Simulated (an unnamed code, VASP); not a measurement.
**Cross-check of InTe (In2Te2 monolayer) between VASP and the unnamed code**

Aim: how closely do two programs agree when they are given the same cell, functional and k mesh? Of the first pair: The structure shown is the start of the unnamed-code relaxation below; VASP solves that cell, so the two are compared at the walk's first step.

Main program and level: unnamed code; plane waves, with VASP 6.6.1 beside it; PBE with D3(BJ).

## 1. The starting structure

The cell holds 4 atoms: 2 Te and 2 In. Its edges and angles: a = 4.415 Å, b = 4.415 Å, c = 41.599 Å, α = 90.0°, β = 90.0°, γ = 120.0°. Vacuum lies along c.

## 2. The unnamed code: relaxation, PBE with D3(BJ)

The unnamed code runs on its default PAW (the set named soft_2) files.

The two programs are compared at the cell with which this relaxation starts, whose forces are those of its first step.

input.yaml

```yaml
crystal:
  lattice:
    - [4.4148, 0.0, 0.0]
    - [-2.2074, 3.8233289526, 0.0]
    - [0.0, 0.0, 41.5993335024]
  atoms:
    - { symbol: Te, position: [0.3333333333, 0.6666666667, 0.4363050672] }
    - { symbol: In, position: [0.0, 0.0, 0.4658648377] }
    - { symbol: In, position: [0.0, 0.0, 0.5341351623] }
    - { symbol: Te, position: [0.3333333333, 0.6666666667, 0.5636949328] }
  periodic: [true, true, false]
kpoints:
  mp_grid: { grid: [12, 12, 1] }
hamiltonian:
  xc: pbe
  dispersion: d3bj
scf:
  occupations: { method: fermi_dirac, width: 0.05 }
  convergence: { dr2_threshold: 1.0e-09 }
relax:
  f_tol: 0.004
  max_steps: 90
  cell: {}
output:
  write_potential: true
  write_density: true
  volumetric_format: npy
```

Started as:

```
dft run input.yaml --threads 4 --pin off --max-ram 16384MiB --backend cpu --events-out ev --progress --plain --runs-dir out
```

Numbers of over 12 decimals in the logs are rounded to 6 here.

The program printed:

```text
Warning: relax.cell: scf.convergence.dr2_threshold = 1e-9 eV is looser than the 1.7088933818e-10 eV advised for a relaxation that steers and ends on the stress (1e-10 eV for each atom of the cell: 4, times the square of relax.cell.stress_2d_tol = 0.05 N/m over 15.3 Å (the atoms' height at the walk's start and 5 Å past either face), 3.268e-2 GPa, over a crystal's default 0.05). What an SCF threshold leaves in a stress goes as its square root, and in the free energy as the threshold itself, and one threshold admits the most on a small cell: [figures from the program's tests cut] Set scf.convergence.dr2_threshold to 1.7088933818e-10 eV or tighter. [rest of the remark cut]
Engine: dft, aarch64-unknown-linux-gnu
Pseudopotentials: kind: paw
Pseudopotential: Te, paw, valence charge 16, recommended cutoff 420 eV (normal), Te.paw
Pseudopotential: In, paw, valence charge 13, recommended cutoff 420 eV (normal), In.paw
Functional definition: PBE
  parameter kappa = 0.804
  parameter beta = 0.066725
  exchange = pbe_x(kappa = kappa, mu = beta*pi^2/3)
  correlation = pbe_c(beta = beta)
Crystal: 4 atoms, lattice volume = 702.165 Å³
Basis set: ecut = 420 eV, 13837 PW (Γ), exchange–correlation on 60×60×576 points (8 copies of the dense FFT grid, shifted against one another)
Bands: 35, of which v1, the nominal top of the filled ones, is band 29 counted from 1 (28 counted from 0)
Symmetry: 12 space group operations
Space group: P-6m2 (ITA 187), of the structure as read, at distance tolerance 8.9e-5 Å
k-points: 19 of 144 (time reversal used)
Non-local potential: Te, projectors of the file, l = 0: 2, l = 1: 2, l = 2: 2, l = 3: 2
Non-local potential: In, projectors of the file, l = 0: 2, l = 1: 2, l = 2: 2, l = 3: 2
PAW form: soft (Blöchl's): semilocal exchange-correlation on the pseudo side does not see the compensation charge
PAW one-centre angular grid: Te, 590 points (default); XC on 64 Gauss nodes
PAW one-centre angular grid: In, 590 points (default); XC on 64 Gauss nodes
Initial density: superposition of atomic densities (neutral atoms: chi_scale 0, normalization atom), corrected by the library's trained network
Initial wavefunctions: pseudopotential atomic-orbital guess
Functional: x = pbe(κ = 0.804, μ = 0.219515), c = pbe(β = 0.066725)
SCF iter   1: F=—  HF=-25157.807766 eV  |F-HF|=—  |Δ(HF+E_count)|=         —  Δρ=9.54e-4  dr2=9.93e-3  ethr=1.77e-3  ⟨swp⟩=13.2  Hψ=4199  notcnv=0
preconditioner: auto → Resta (q_TF=auto, 1.800 Å⁻¹)  ε∞=1.4  [insulator: Δε(μ)=0.876 eV  Ē_g=13.185 eV  σ=0.050 eV  W_gap=1.00  n_scr=76 (ndim 8)  ℏωp=8.6 eV  f_vac=0.773  D(μ)=0.00/eV (n_scr^D=0)  ε∞_Penn≈1.4  vacuum switching on, ρ_ref=1.3e-2 e/Å³]
SCF iter   2: F=—  HF=-25157.806448 eV  |F-HF|=—  |Δ(HF+E_count)|=   1.32e-3  Δρ=3.94e-4  dr2=1.87e-3  ethr=1.71e-5  ⟨swp⟩=4.0  Hψ=1951  notcnv=0  defer=15
SCF iter   3: F=—  HF=-25157.807159 eV  |F-HF|=—  |Δ(HF+E_count)|=   7.11e-4  Δρ=1.87e-4  dr2=9.49e-4  ethr=3.23e-6  ⟨swp⟩=2.7  Hψ=1075  notcnv=0  defer=15
SCF iter   4: F=—  HF=-25157.807285 eV  |F-HF|=—  |Δ(HF+E_count)|=   1.26e-4  Δρ=7.01e-5  dr2=1.10e-4  ethr=1.64e-6  ⟨swp⟩=3.7  Hψ=1314  notcnv=0  defer=15
SCF iter   5: F=—  HF=-25157.807301 eV  |F-HF|=—  |Δ(HF+E_count)|=   1.57e-5  Δρ=2.70e-5  dr2=6.10e-6  ethr=1.90e-7  ⟨swp⟩=2.9  Hψ=1157  notcnv=0  defer=15
SCF iter   6: F=—  HF=-25157.807328 eV  |F-HF|=—  |Δ(HF+E_count)|=   2.70e-5  Δρ=7.19e-6  dr2=3.88e-7  ethr=1.05e-8  ⟨swp⟩=2.5  Hψ=1263  notcnv=0  defer=15
SCF iter   7: F=—  HF=-25157.807444 eV  |F-HF|=—  |Δ(HF+E_count)|=   1.16e-4  Δρ=1.67e-6  dr2=3.14e-8  ethr=6.69e-10  ⟨swp⟩=3.8  Hψ=1584  notcnv=0  defer=15
SCF iter   8: F=-25157.807444 eV  HF=-25157.807444 eV  |F-HF|=2.64e-9  |Δ(HF+E_count)|=   2.94e-8  Δρ=3.03e-7  dr2=6.90e-10  ethr=1.72e-12  ⟨swp⟩=10.6  Hψ=5806  notcnv=0
SCF 1 converged in 8 iterations: F = -25157.807444 eV  dr2 = 6.90e-10
  greatest PAW one-centre occupation: 0.998 electrons in one spin orbital (limit 2), on the Te atom at site 3 (counted from 0), in its partial waves of l = 2
relax step   1: F+E_penalty+E_count = -25157.80744424 eV  Δ(F+E_penalty+E_count) = +0.000e0 eV  max|allowed force component| = 7.631e-1 eV/Å  Δτ_max = 0.0000 Å  P = +0.374 N/m  Ω = 702.165 Å³  fix = [c, alpha, beta]  reactions: c +0.000 N/m  (8 SCF iters, accepted)
[...]
relax step   6: F+E_penalty+E_count = -25157.91375649 eV  Δ(F+E_penalty+E_count) = -4.309e-4 eV  max|allowed force component| = 5.849e-4 eV/Å  Δτ_max = 0.0043 Å  P = -0.010 N/m  Ω = 670.171 Å³  energy of the carried Pulay correction = +1.285e-3 eV  fix = [c, alpha, beta]  reactions: c -0.000 N/m  (6 SCF iters, accepted)
[...]
relax step   7: F+E_penalty+E_count = -25157.91251856 eV  Δ(F+E_penalty+E_count) = +1.238e-3 eV  max|allowed force component| = 4.915e-4 eV/Å  Δτ_max = 0.0000 Å  P = -0.013 N/m  Ω = 670.171 Å³  fix = [c, alpha, beta]  reactions: c -0.000 N/m  stress off target by 1.31e-2 N/m on what of the cell is left free  SCF on the basis re-selected at this cell (its energy is not comparable with the rows above)  (6 SCF iters)
basis re-selected at this cell: Δ(F+E_penalty+E_count) = +1.238e-3 eV, ΔP = -0.003 N/m vs the last step (what re-selecting the basis moved, of the pressure what is left beyond the Pulay correction that the steps carried, after the strain that the cell walked since its last selection, with what the two solves' SCF thresholds leave and, on support functions, any second-order correction that the steps lacked; it is no m [...]
WARN: The output density's exchange-correlation potential varies sharply where the density is thin. Do not read a vacuum level from v_tot or v_xc, or from such a field of the output density. On a cell that repeats whose density bears no net charge and no dipole along the vacuum's axis use v_es (v_loc + v_h of the components); under efield.dipole_correction with no amplitude use v_es + v_field, which holds any externa [...]
SCF converged after 6 iterations
Free energy (F): -25157.912519 eV
Harris-Foulkes:  -25157.912519 eV  (|F-HF|=4.37e-11)
Internal energy: -25157.912519 eV  (E = F + TS)
E sigma→0 (E₀):  -25157.912519 eV
Entropy (-TS):   -0.000000 eV (-0.000 meV/atom)
Fermi energy:    -4.602741 eV
--- Per-component energies (eV) ---
  E_band       = -1385.431679
  E_kinetic    = 845.325163
  E_local      = -151379.743318  (includes V_loc(G=0)·N_el)
  E_nonlocal   = 113.619759
  E_hartree    = 75403.677215
  E_xc         = -678.226545
  E_vxc        = -405.416538  (∫ρ·V_xc dr)
  E_paw        = -17634.364325  (= ΣΔE_a)
  E_vpaw       = -1366.572888  (= ΣTr[D̂ρ^β])
  E_aug_tail   = -0.000312  (compensation charges beyond the density's cutoff)
  E_ewald      = 68172.759262
  E_disp       = -0.959418  (pairwise vdW)
  E_smearing   = -0.000000  (= −TS)
  E_closure    = 0.000000  (closes the sum)
  Σ components = -25157.912519   (vs F -25157.912519, Δ=0.00e0)
--- Forces (eV/Å), atoms counted from 1 ---
  atom   1  Te     0.00000000     0.00000000     0.00007978
  atom   2  In    -0.00000000    -0.00000000    -0.00049155
  atom   3  In    -0.00000000    -0.00000000     0.00049155
  atom   4  Te     0.00000000     0.00000000    -0.00007978
  max |Σ_I F_I| component: 2.95e-17 eV/Å
--- 2D stress c σ (N/m, compression-positive) ---
       -0.013121       0.000000       0.000000
        0.000000      -0.013121       0.000000
        0.000000       0.000000       0.000000
  P = ½ c Tr σ = -0.0131 N/m
--- Band table (eV; the first three rows and the last of 19) ---
  k-point 0: bands = [... 25 lower, -5.7202, -5.6091, -5.6091, -5.5102, -3.8417, -2.9755, -1.5230, -1.5230, ... 2 higher]
  k-point 1: bands = [... 25 lower, -6.0500, -5.8189, -5.6951, -5.4626, -3.4692, -2.6107, -1.7664, -1.4229, ... 2 higher]
  k-point 2: bands = [... 25 lower, -6.7150, -6.0620, -5.9103, -5.4810, -3.0554, -2.6388, -1.5201, -1.2129, ... 2 higher]
  k-point 18: bands = [... 25 lower, -8.0128, -7.0584, -6.7578, -6.5522, -3.1474, -3.0371, -1.5481, -0.9944, ... 2 higher]
  the weakly bound empty levels are not read free of the cell's end (no_gap_told)
--- Relaxed structure (6 steps of the walk, 5 accepted, 1 SCFs on fresh bases) ---
  F+E_penalty+E_count = -25157.91251856 eV   max|allowed force component| = 4.915e-4 eV/Å   (the final SCF, on the basis selected at the relaxed cell)
  cell:  # Å, volume = 670.1710 Å³
    - [4.313048, 0.0, 0.0]
    - [-2.156524, 3.735209, 0.0]
    - [0.0, 0.0, 41.5993335024]
  atoms:
    - { symbol: Te, position: [0.333333, 0.666667, 0.432686] }
    - { symbol: In, position: [0, -2.775557561562891e-17, 0.466479] }
    - { symbol: In, position: [0, -2.775557561562891e-17, 0.533521] }
    - { symbol: Te, position: [0.333333, 0.666667, 0.567314] }
```

The job ended after 95 s (4 threads of Arm Neoverse V1, shared host; peak memory 1.1 GiB).

## 3. VASP: single point, PBE with D3(BJ), start cell, pair 1

The same cell, functional, mesh and smearing now go to VASP, with its own data sets.

Lines of VASP's logs that name or quote its potential files are left out.

INCAR

```
SYSTEM = InTe
PREC = Accurate
ENCUT = 400
EDIFF = 1E-06
NELM = 120
ISMEAR = -1
SIGMA = 0.05
LREAL = .FALSE.
ALGO = Normal
GGA = PE
IVDW = 12
NBANDS = 25
LORBIT = 11
LWAVE = .FALSE.
LCHARG = .FALSE.
ISIF = 2
LDIPOL = .TRUE.
IDIPOL = 3
DIPOL = 0.5 0.5 0.5
LVHAR = .TRUE.
LASPH = .TRUE.
GGA_COMPAT = .FALSE.
EFERMI = MIDGAP
NELMDL = -8
KPAR = 2
```

POSCAR

```
InTe
1.0
    4.4148000000      0.0000000000      0.0000000000
   -2.2074000000      3.8233290000      0.0000000000
    0.0000000000      0.0000000000     41.5993340000
Te In
2 2
Direct
    0.3333333333      0.6666666667      0.4363050620
    0.3333333333      0.6666666667      0.5636949380
    1.0000000000      0.0000000000      0.4658648381
    1.0000000000      0.0000000000      0.5341351619
```

KPOINTS

```
Automatic mesh
0
Gamma
12 12 1
0 0 0
```

PAW data sets: Te and In_d (PBE family, release 64).

Started as:

```
mpirun -np 2 vasp_std
```

The program printed:

```text
[banner, memory and clock lines left out]
running    2 mpi-ranks, on    1 nodes
 distrk:  each k-point on    1 cores,    2 groups
 distr:  one band on    1 cores,    1 groups

 POSCAR found type information on POSCAR TeIn
 POSCAR found :  2 types and       4 ions
 LDA part: xc-table for (Slater+PW92), standard interpolation
 POSCAR, INCAR and KPOINTS ok, starting setup
 FFT: planning ... GRIDC
 FFT: planning ... GRID_SOFT
 FFT: planning ... GRID
 WAVECAR not read
 entering main loop
       N       E                     dE             d eps       ncg     rms          rms(c)
DAV:   1     0.233011338647E+03    0.23301E+03   -0.12482E+04  1254   0.879E+02
DAV:   2     0.801700178293E+01   -0.22499E+03   -0.22234E+03  1146   0.257E+02
DAV:   3    -0.121707226677E+02   -0.20188E+02   -0.20113E+02  1258   0.954E+01
DAV:   4    -0.128604975903E+02   -0.68977E+00   -0.68927E+00  1284   0.210E+01
DAV:   5    -0.128763568475E+02   -0.15859E-01   -0.15859E-01  1503   0.291E+00
DAV:   6    -0.128768550782E+02   -0.49823E-03   -0.49823E-03  1443   0.398E-01
DAV:   7    -0.128768744442E+02   -0.19366E-04   -0.19366E-04  1554   0.760E-02
DAV:   8    -0.128768753610E+02   -0.91681E-06   -0.91673E-06  1156   0.143E-02    0.742E+00
DAV:   9    -0.126862962900E+02    0.19058E+00   -0.36767E-01  1243   0.769E+00    0.481E+00
DAV:  10    -0.126714948864E+02    0.14801E-01   -0.35366E-01  1390   0.428E+00    0.103E+00
DAV:  11    -0.126643684250E+02    0.71265E-02   -0.32383E-02  1255   0.196E+00    0.764E-01
DAV:  12    -0.126645765459E+02   -0.20812E-03   -0.52271E-03  1279   0.438E-01    0.256E-01
DAV:  13    -0.126649776311E+02   -0.40109E-03   -0.51902E-04  1246   0.139E-01    0.505E-02
DAV:  14    -0.126651129665E+02   -0.13534E-03   -0.98810E-05  1099   0.491E-02    0.254E-02
[...]
DAV:  18    -0.126653314681E+02   -0.40904E-04   -0.22775E-06   958   0.605E-03    0.383E-03
DAV:  19    -0.126653592928E+02   -0.27825E-04   -0.12421E-06   867   0.437E-03    0.132E-03
DAV:  20    -0.126653755522E+02   -0.16259E-04   -0.11219E-06   901   0.307E-03    0.134E-03
DAV:  21    -0.126653821961E+02   -0.66439E-05   -0.12106E-07   888   0.179E-03    0.609E-04
DAV:  22    -0.126653865928E+02   -0.43966E-05   -0.95595E-08   803   0.102E-03    0.464E-04
DAV:  23    -0.126653894697E+02   -0.28769E-05   -0.20776E-08   798   0.843E-04    0.305E-04
DAV:  24    -0.126653914822E+02   -0.20126E-05   -0.39378E-08   762   0.899E-04    0.451E-04
DAV:  25    -0.126653920811E+02   -0.59885E-06   -0.47895E-09   741   0.392E-04
   1 F= -.13597557E+02 E0= -.13597551E+02  d E =-.118409E-04
```

Hardware: 2 MPI ranks of AMD EPYC 7R43 (Zen 3), shared host.

[end of part 1 of 2]

[Lines on the potential files, build, host, timing and source positions are cut from VASP's logs without a mark.]

[Logs are printed without paths, hosts, clocks, repeated set-up lines and the standing remarks that a program may print on its own settings, such as how far it seeks lower states.]

[Hosts, paths, dates, database ids (printed as entryN), source tags and the programs' standing remarks are cut or masked in the printed files.]

[VASP runs that did not converge can be left out without a line of their own.]
